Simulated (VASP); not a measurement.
Cost and result of VASP (PAW) for the band gap of PbF2 (fluorite). Gaps are without spin-orbit coupling. Each level names its cell: its own relaxed one, PBE's, or the starting one. A gap is the smallest over the k-mesh and a band path; hybrids may have named points in place of the path, and GW has the mesh alone. The cost counts the self-consistent run with its band path or extra points (for GW, with the PBE run and the diagonalisation ahead of it), each on the mesh and cut-off of its row, so the ratios hold those differences too. With PBE it took about 40 core-seconds. Costs are core time on shared hosts, one run each; read them as rough ratios.

Unless said otherwise, spin-orbit coupling is left out, though it shifts the bands of the heavy elements here. mBJ is a potential without an energy functional, so only the levels count.

```csv
level,k-mesh,cut-off (eV),band gap (eV),cost over PBE
LDA (own cell),7×7×7,520,___,within a factor of 2
RPBE (own cell),7×7×7,520,4.53,within a factor of 2
PBE-D3(BJ) (own cell),7×7×7,520,4.42,within a factor of 2
PBE (own cell),7×7×7,520,4.42,reference
mBJ (TB09) (PBE cell),6×6×6,520,5.92,within a factor of 2
r2SCAN (own cell),7×7×7,520,4.93,about 4 times
SCAN (own cell),7×7×7,520,___,about 4 times
```

Problem. Fill in the missing entries.

Solution. 
- LDA (own cell), band gap (eV): 4.20
- SCAN (own cell), band gap (eV): 4.80

Left out are levels that failed, ran on another kind of processor or have no fit band path; at most nine are shown.

The compound is PbF2 in the fluorite structure, the β form.
